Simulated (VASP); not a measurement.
Data:

```
MnO
1.0
    0.00000     2.18099     2.18099
    2.18099     0.00000     2.18099
    2.18099     2.18099     0.00000
Mn O
1 1
Direct
  0.00000   0.00000   0.00000
  0.50000   0.50000   0.50000
```

Computed with PBEsol GGA, VASP's PBE PAW potentials (set 64) (plane waves; VASP). Run with 400 eV cut-off, 7×7×7 Γ-centred mesh shifted by (0.5, 0.5, 0.5), Fermi-Dirac smearing of 0.10 eV, potentials Mn_pv O.

At this cut-off the stress carries a Pulay error, which pulls relaxed volumes low. The run has a spin-polarised start. With one Mn in the cell, only ferromagnetic order is possible; rock-salt MnO's ground state is an antiferromagnetic insulator, so these results are not those of its ground state.

Q: Predict the cell moment, energy per atom (σ→0), pressure, band gap (on the k-mesh) with the smallest direct gap where there is one.

A: 
band gap (on the k-mesh): none (metal, semimetal or under 0.01 eV)
cell moment: 4.55 μB
energy per atom (σ→0): -8.628 eV/atom
pressure: -7.73 GPa

Q: Give the moment on each site (PAW-sphere projection).

A: 
```csv
site,moment (μB)
Mn1,4.15
O2,0.18
```

The absolute energy has meaning only against runs of the same code, potentials and settings.

The structure comes from a computed database's MnO entry, with its cell scaled; how it stands against other phases isn't given here. The cell was not relaxed at this level. The k-mesh is coarse (spacing up to 0.36 per Å, 2π included), so the numbers may not be converged in it.
